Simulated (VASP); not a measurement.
Calculation: PBE GGA, VASP's PBE PAW potentials (set 64) (plane waves; VASP 6.6.1).

The input files of a VASP run:

File POSCAR:
```
MnSi
1
    4.2847010000     0.0000000000     0.0000000000
    0.0000000000     4.2847010000     0.0000000000
    0.0000000000     0.0000000000     4.2847010000
Mn Si
4 4
Direct
  0.3635400000   0.1364600000   0.8635400000
  0.1364600000   0.8635400000   0.3635400000
  0.8635400000   0.3635400000   0.1364600000
  0.6364600000   0.6364600000   0.6364600000
  0.6542200000   0.8457800000   0.1542200000
  0.8457800000   0.1542200000   0.6542200000
  0.1542200000   0.6542200000   0.8457800000
  0.3457800000   0.3457800000   0.3457800000
```

### INCAR
```
# general
SYSTEM  = MnSi
PREC    = Accurate
ENCUT   = 300
LREAL   = .False.
LASPH   = .True.

# electronic loop
EDIFF   = 1E-6
NELM    = 100
ALGO    = Normal
LMAXMIX = 4

# smearing
ISMEAR  = -1
SIGMA   = 0.136

# functional
GGA     = PE

# spin
ISPIN   = 2

# ions
ISIF    = 2

# output
LWAVE   = .False.
LCHARG  = .False.
LORBIT  = 11
```

File KPOINTS:
```
Automatic mesh
0
Gamma
5 5 5
0 0 0
```

POTCAR, in this order: Mn_pv Si (PBE.64 set). Program: vasp_std. The INCAR's line for the spin-polarised start is left out here.

The resulting files:

OUTCAR:
```
 ion  position               nearest neighbor table
   1  0.364  0.136  0.864-   5 2.16   6 2.25   7 2.25   8 2.25   7 2.39   8 2.39   6 2.39   2 2.63
                             2 2.63   3 2.63   4 2.63   3 2.63   4 2.63
   2  0.136  0.864  0.364-   6 2.16   5 2.25   7 2.25   8 2.25   5 2.39   7 2.39   8 2.39   1 2.63
                             1 2.63   3 2.63   3 2.63   4 2.63   4 2.63
   3  0.864  0.364  0.136-   7 2.16   6 2.25   5 2.25   8 2.25   6 2.39   5 2.39   8 2.39   1 2.63
                             4 2.63   2 2.63   2 2.63   1 2.63   4 2.63
   4  0.636  0.636  0.636-   8 2.16   6 2.25   7 2.25   5 2.25   6 2.39   5 2.39   7 2.39   2 2.63
                             3 2.63   1 2.63   3 2.63   1 2.63   2 2.63
   5  0.654  0.846  0.154-   1 2.16   2 2.25   3 2.25   4 2.25   3 2.39   4 2.39   2 2.39   8 2.65
                             6 2.65   6 2.65   8 2.65   7 2.65   7 2.65
   6  0.846  0.154  0.654-   2 2.16   1 2.25   3 2.25   4 2.25   1 2.39   3 2.39   4 2.39   8 2.65
                             5 2.65   5 2.65   7 2.65   7 2.65   8 2.65
   7  0.154  0.654  0.846-   3 2.16   2 2.25   1 2.25   4 2.25   2 2.39   1 2.39   4 2.39   8 2.65
                             8 2.65   5 2.65   6 2.65   6 2.65   5 2.65
   8  0.346  0.346  0.346-   4 2.16   2 2.25   3 2.25   1 2.25   2 2.39   1 2.39   3 2.39   5 2.65
                             6 2.65   7 2.65   7 2.65   5 2.65   6 2.65
  LATTYP: Found a simple cubic cell.
 ALAT       =     4.2847010000
 Subroutine PRICEL returns:
 Original cell was already a primitive cell.
 Subroutine GETGRP returns: Found 12 space group operations
The static configuration has the point symmetry C_3 .
 The point group associated with its full space group is T   .
The dynamic configuration has the point symmetry C_3 .
The overall configuration has the point symmetry C_3 .
 Subroutine INISYM returns: Found 12 space group operations
 Subroutine IBZKPT returns following result:
 Found     11 irreducible k-points:

 Following reciprocal coordinates:
            Coordinates               Weight
  0.000000  0.000000  0.000000      1.000000
  0.200000  0.000000  0.000000      6.000000
  0.400000  0.000000  0.000000      6.000000
  0.200000  0.200000  0.000000     12.000000
  0.400000  0.200000  0.000000     12.000000
 -0.200000  0.400000  0.000000     12.000000
  0.400000  0.400000  0.000000     12.000000
  0.200000  0.200000  0.200000      8.000000
  0.400000  0.200000  0.200000     24.000000
  0.400000  0.400000  0.200000     24.000000
  0.400000  0.400000  0.400000      8.000000
   k-points           NKPTS =     11   k-points in BZ     NKDIM =     11   number of bands    NBANDS=     48
   number of dos      NEDOS =    301   number of ions     NIONS =      8
   total plane-waves  NPLWV =  13824
   dimension x,y,z NGX =    24 NGY =   24 NGZ =   24
   dimension x,y,z NGXF=    48 NGYF=   48 NGZF=   48
   ions per type =               4   4
   PREC   = accura    normal or accurate (medium, high low for compatibility)
   ISTART =      0    job   : 0-new  1-cont  2-samecut
   ICHARG =      2    charge: 1-file 2-atom 10-const
   ISPIN  =      2    spin polarized calculation?
   LNONCOLLINEAR =      F non collinear calculations
   LSORBIT =      F    spin-orbit coupling
   INIWAV =      1    electr: 0-lowe 1-rand  2-diag
   ENCUT  =  300.0 eV  22.05 Ry    4.70 a.u.   6.05  6.05  6.05*2*pi/ulx,y,z
   NELM   =    100;   NELMIN=  2; NELMDL= -5     # of ELM steps
   EDIFF  = 0.1E-05   stopping-criterion for ELM
   LREAL  =      F    real-space projection
   NLSPLINE    = F    spline interpolate recip. space projectors
   LMAXMIX     =    4 max onsite mixed and CHGCAR
   VOSKOWN=      0    Vosko Wilk Nusair interpolation
   EDIFFG = 0.1E-04   stopping-criterion for IOM
   NSW    =      0    number of steps for IOM
   NBLOCK =      1;   KBLOCK =      1    inner block; outer block
   IBRION =     -1    ionic relax: 0-MD 1-quasi-New 2-CG
   NFREE  =      0    steps in history (QN), initial steepest desc. (CG)
   ISIF   =      2    stress and relaxation
   ISYM   =      2    0-nonsym 1-usesym 2-fastsym
   TEIN   =    0.0    initial temperature
   TEBEG  =    0.0;   TEEND  =   0.0 temperature during run
   SMASS  =  -3.00    Nose mass-parameter (am)
   PSTRESS=    0.0 pullay stress
   NELECT =      68.0000    total number of electrons
...
```

File OSZICAR:
```
       N       E                     dE             d eps       ncg     rms          rms(c)
DAV:   1     0.639289894412E+03    0.63929E+03   -0.26443E+04  2272   0.124E+03
DAV:   2    -0.184402735611E+02   -0.65773E+03   -0.62425E+03  2128   0.411E+02
DAV:   3    -0.616010728243E+02   -0.43161E+02   -0.42113E+02  2352   0.120E+02
DAV:   4    -0.624690960849E+02   -0.86802E+00   -0.86466E+00  2448   0.171E+01
DAV:   5    -0.624838718029E+02   -0.14776E-01   -0.14773E-01  2384   0.231E+00    0.509E+01
DAV:   6    -0.630854798408E+02   -0.60161E+00   -0.79276E+01  2352   0.710E+01    0.238E+01
DAV:   7    -0.601605900162E+02    0.29249E+01   -0.28625E+01  2296   0.432E+01    0.118E+01
DAV:   8    -0.598617450714E+02    0.29884E+00   -0.16889E+00  2416   0.908E+00    0.318E+00
DAV:   9    -0.598513954646E+02    0.10350E-01   -0.17109E-01  2488   0.279E+00    0.118E+00
DAV:  10    -0.598585003384E+02   -0.71049E-02   -0.14161E-02  2344   0.798E-01    0.651E-01
DAV:  11    -0.598611329142E+02   -0.26326E-02   -0.48591E-03  2600   0.411E-01    0.375E-01
DAV:  12    -0.598623273778E+02   -0.11945E-02   -0.16277E-03  2504   0.297E-01    0.199E-01
DAV:  13    -0.598629129648E+02   -0.58559E-03   -0.70469E-04  2488   0.153E-01    0.136E-01
DAV:  14    -0.598633262332E+02   -0.41327E-03   -0.55663E-04  2464   0.162E-01    0.956E-02
DAV:  15    -0.598636820465E+02   -0.35581E-03   -0.18913E-03  2528   0.311E-01    0.543E-02
DAV:  16    -0.598638402173E+02   -0.15817E-03   -0.39102E-04  2624   0.109E-01    0.415E-02
DAV:  17    -0.598638937512E+02   -0.53534E-04   -0.10100E-04  2440   0.698E-02    0.221E-02
DAV:  18    -0.598639164492E+02   -0.22698E-04   -0.13457E-04  2560   0.774E-02    0.131E-02
DAV:  19    -0.598639285175E+02   -0.12068E-04   -0.22487E-05  2360   0.265E-02    0.840E-03
DAV:  20    -0.598639311553E+02   -0.26378E-05   -0.38146E-06  1928   0.139E-02    0.457E-03
DAV:  21    -0.598639320105E+02   -0.85514E-06   -0.69788E-06  2128   0.182E-02
   1 F= -.59863932E+02 E0= -.59650465E+02  d E =-.426934E+00  mag=     1.3124
```

File OUTCAR:
```
------------------------ aborting loop because EDIFF is reached ----------------------------------------
  FORCE on cell =-STRESS in cart. coord.  units (eV):
  Direction    XX          YY          ZZ          XY          YZ          ZX
  --------------------------------------------------------------------------------------
  Total       22.1724883     22.1724883     22.1724883      0.0000000      0.0000000      0.0000000
  in kB      451.6099010    451.6099010    451.6099010      0.0000000      0.0000000      0.0000000
  external PRESSURE =     451.6099010 kB  Pullay stress =       0.0000000 kB
  volume of cell :       78.66
      direct lattice vectors                 reciprocal lattice vectors
     4.284701000  0.000000000  0.000000000     0.233388514  0.000000000  0.000000000
     0.000000000  4.284701000  0.000000000     0.000000000  0.233388514  0.000000000
     0.000000000  0.000000000  4.284701000     0.000000000  0.000000000  0.233388514
 POSITION                                       TOTAL-FORCE (eV/Angst)
 -----------------------------------------------------------------------------------
      1.55766      0.58469      3.70001        -0.463651      0.463651     -0.463651
      0.58469      3.70001      1.55766         0.463651     -0.463651     -0.463651
      3.70001      1.55766      0.58469        -0.463651     -0.463651      0.463651
      2.72704      2.72704      2.72704         0.463651      0.463651      0.463651
      2.80314      3.62391      0.66079        -0.039257      0.039257     -0.039257
      3.62391      0.66079      2.80314         0.039257     -0.039257     -0.039257
      0.66079      2.80314      3.62391        -0.039257     -0.039257      0.039257
      1.48156      1.48156      1.48156         0.039257      0.039257      0.039257
 -----------------------------------------------------------------------------------
    total drift:                                0.000000     -0.000003     -0.000000
  FREE ENERGIE OF THE ION-ELECTRON SYSTEM (eV)
  ---------------------------------------------------
  free  energy   TOTEN  =       -59.8639320105 eV

  energy  without entropy=      -59.4369979803  energy(sigma->0) =      -59.65046500

 total charge

# of ion       s       p       d       tot
------------------------------------------
    1        0.395   6.509   5.481  12.385
    2        0.395   6.509   5.481  12.385
    3        0.395   6.509   5.481  12.385
    4        0.395   6.509   5.481  12.385
    5        0.757   1.026   0.000   1.783
    6        0.757   1.026   0.000   1.783
    7        0.757   1.026   0.000   1.783
    8        0.757   1.026   0.000   1.783
--------------------------------------------------
tot          4.610  30.139  21.926  56.675

 magnetization (x)

# of ion       s       p       d       tot
------------------------------------------
    1        0.000   0.003   0.338   0.341
    2        0.000   0.003   0.338   0.341
    3        0.000   0.003   0.338   0.341
    4        0.000   0.003   0.338   0.341
    5       -0.004  -0.009   0.000  -0.013
    6       -0.004  -0.009   0.000  -0.013
    7       -0.004  -0.009   0.000  -0.013
    8       -0.004  -0.009   0.000  -0.013
--------------------------------------------------
tot         -0.014  -0.027   1.352   1.312
```
(Selected blocks of OUTCAR.)

### OUTCAR
```
 val. band max:       13.4016289587   @ k =   0.2000   0.2000   0.2000

 cond. band min:      13.4140472035   @ k =   0.4000   0.2000   0.0000


 Fermi energy:        13.4115805372

 spin component 1

 k-point     1 :       0.0000    0.0000    0.0000
  band No.  band energies     occupation
      1     -34.6096      1.00000
      2     -34.6096      1.00000
      3     -34.6096      1.00000
      4     -34.5348      1.00000
      5     -34.5348      1.00000
      6     -34.5348      1.00000
      7     -34.4745      1.00000
      8     -34.4745      1.00000
      9     -34.3926      1.00000
     10     -34.3926      1.00000
     11     -34.3926      1.00000
     12     -34.3496      1.00000
     13      -0.5705      1.00000
     14       5.0127      1.00000
     15       5.0127      1.00000
     16       5.0127      1.00000
     17       8.0792      1.00000
     18       8.0792      1.00000
     19       8.0792      1.00000
     20       9.5469      1.00000
     21       9.5469      1.00000
     22       9.5469      1.00000
     23      10.1521      1.00000
     24      10.4106      1.00000
     25      10.4106      1.00000
     26      10.7086      1.00000
     27      10.7086      1.00000
     28      10.7086      1.00000
     29      11.3966      1.00000
     30      11.3966      1.00000
     31      11.3966      1.00000
     32      13.4901      0.35955
     33      13.4901      0.35955
     34      13.4901      0.35955
     35      13.6588      0.13970
     36      13.6588      0.13970
     37      14.8658      0.00002
     38      14.8658      0.00002
     39      14.8658      0.00002
     40      17.5489      0.00000
     41      17.5489      0.00000
     42      17.5489      0.00000
     43      18.1502      0.00000
     44      18.1502      0.00000
     45      18.7621      0.00000
     46      18.7621      0.00000
     47      18.7621      0.00000
     48      19.9490      0.00000

...
```

At this cut-off the stress carries a Pulay error, which pulls relaxed volumes low. The run has a spin-polarised start. Other spin orders were not tried in this run.

The structure comes from a computed database's MnSi entry; how it stands against other phases isn't given here. The cell was not relaxed at this level: the database's lattice lengths were scaled by 0.98, which makes the volume 5.9 % smaller. The database's cell is itself already clearly smaller than that of real MnSi, so the scaling explains only part of the pressure. The crystal is strongly compressed (about 45 GPa in this run), and its moment, forces and bands aren't those of MnSi at ambient pressure. The broad Fermi smearing can also change the small moment.
